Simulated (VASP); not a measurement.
Data:

```
CELL_PARAMETERS angstrom
      4.54926     0.00000     0.00000
      0.00000     4.54926     0.00000
      0.00000     0.00000     3.40944
ATOMIC_POSITIONS crystal
  Pb 0.00000 0.00000 0.00000
  Pb 0.50000 0.50000 0.50000
  O  0.30977 0.30977 0.00000
  O  0.80977 0.19023 0.50000
  O  0.19023 0.80977 0.50000
  O  0.69023 0.69023 0.00000
```

Computed with PBE GGA, VASP's PBE PAW potentials (set 64) (plane waves; VASP 6.6.1). Run with 620 eV cut-off, 7×7×9 Γ-centred mesh, first-order Methfessel-Paxton smearing of 0.10 eV, potentials Pb_d O.

### Question
The ions, cell shape and volume at an external pressure of 45.0 GPa are relaxed. Which structure does the run end with?

### Answer

```
CELL_PARAMETERS angstrom
      4.55360     0.00000     0.00000
      0.00000     4.55360     0.00000
      0.00000     0.00000     3.41465
ATOMIC_POSITIONS crystal
  Pb 0.00000 0.00000 0.00000
  Pb 0.50000 0.50000 0.50000
  O  0.30932 0.30932 0.00000
  O  0.80932 0.19068 0.50000
  O  0.19068 0.80932 0.50000
  O  0.69068 0.69068 0.00000
```
Space group P4_2/mnm (136), at a tolerance of 0.03 Å.

### Question
How do energy and volume change from the first to the last step?

### Answer
The energy (σ→0) changes by -11.6 meV/atom and the volume by +0.3 %, in 4 ionic steps.

The compound is PbO2 in the rutile structure. This run relaxes it under an external pressure of 45 GPa. Symmetry was kept, so distortions that lower it aren't found.
